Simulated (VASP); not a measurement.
Here is the system:

```
SnS
1.0
    2.02014    -5.64980     0.00000
    2.02014     5.64980     0.00000
    0.00000     0.00000     4.03615
Sn S
2 2
Direct
  0.87721   0.12279   0.25000
  0.12279   0.87721   0.75000
  0.64821   0.35179   0.25000
  0.35179   0.64821   0.75000
```

These are PBEsol GGA, VASP's PBE PAW potentials (set 64) (plane waves; VASP) values and carry that method's errors. Settings: 400 eV cut-off, 7×7×6 Γ-centred mesh, tetrahedra with Blöchl corrections, potentials Sn_d S.

The cores are frozen, which limits the accuracy of field gradients.

Question: Give the principal components of the electric field gradient (V/Å²) and the asymmetry η at each nucleus.

Answer: 
```
atom   Vxx   Vyy     Vzz     η
----  ----  ----  ------  ----
Sn1   71.8  58.6  -130.3  0.10
Sn2   71.8  58.6  -130.3  0.10
S3     1.7   1.6    -3.3  0.03
S4     1.7   1.6    -3.3  0.03
```

The structure comes from a measured SnS entry (Cmcm) of the Crystallography Open Database, whose conditions weren't checked. Cmcm is the high-temperature phase of SnS; at room temperature the stable phase is the less symmetric Pnma one. The cell was relaxed first without temperature and stayed Cmcm, which changed the volume by -7 %.
